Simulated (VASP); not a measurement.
VASP ran on this input.

**POSCAR**
```
NiO
1
    4.1800000000     2.0900000000     2.0900000000
    2.0900000000     4.1800000000     2.0900000000
    2.0900000000     2.0900000000     4.1800000000
Ni O
2 2
Direct
  0.0116090000  -0.0024390000  -0.0071550000
  0.4935370000   0.4932970000   0.5003310000
  0.2228500000   0.2911590000   0.2384530000
  0.7720040000   0.7179840000   0.7683710000
```

File KPOINTS:
```
Regular mesh
0
Gamma
 6 6 6
```

INCAR:
```
SYSTEM = NiO
PREC = Accurate
ENCUT = 400
EDIFF = 1E-6
NELM = 100
ALGO = Normal
LREAL = .FALSE.
LASPH = .TRUE.
ISMEAR = -1
SIGMA = 0.02
GGA = PE
LMAXMIX = 4
LWAVE = .FALSE.
LCHARG = .FALSE.
ISIF = 2
ISPIN = 2
MAGMOM = 2.0 -2.0 0.0 0.0
LORBIT = 11
```

POTCAR, in this order: Ni O (PBE.64 set). Program: vasp_std.

### Question
Write an equivalent input for Quantum ESPRESSO's pw.x.

### Answer
One equivalent input (not run):
```
&CONTROL
  calculation = 'scf'
  pseudo_dir = './pseudo'
  outdir = './out'
  tprnfor = .true.
  tstress = .true.
/
&SYSTEM
  ibrav = 0
  nat = 4
  ntyp = 3
  ecutwfc = 98
  occupations = 'smearing'
  smearing = 'fermi-dirac'
  degauss = 0.00147
  input_dft = 'pbe'
  nspin = 2
  starting_magnetization(1) = 0.2
  starting_magnetization(2) = -0.2
/
&ELECTRONS
  conv_thr = 7.3e-08
  electron_maxstep = 100
/
ATOMIC_SPECIES
  Ni1 58.693 Ni.upf
  Ni2 58.693 Ni.upf
  O 15.999 O.upf
CELL_PARAMETERS angstrom
     4.1800000    2.0900000    2.0900000
     2.0900000    4.1800000    2.0900000
     2.0900000    2.0900000    4.1800000
ATOMIC_POSITIONS crystal
  Ni1  0.0116090 -0.0024390 -0.0071550
  Ni2  0.4935370  0.4932970  0.5003310
  O    0.2228500  0.2911590  0.2384530
  O    0.7720040  0.7179840  0.7683710
K_POINTS automatic
  6 6 6 0 0 0
```
Limits of the translation: the potentials are each code's own (VASP's PAW set, PseudoDojo norm-conserving files in pw.x), so ENCUT and ecutwfc are chosen apart and not converted; conv_thr bounds pw.x's estimated SCF error, while EDIFF bounds the energy change between steps; starting_magnetization is a fraction of the valence charge and MAGMOM a moment in μB, so they match only roughly.

The structure is a typed NiO crystal (Fm-3m). The cell was not relaxed at this level, atoms are displaced from their ideal sites.
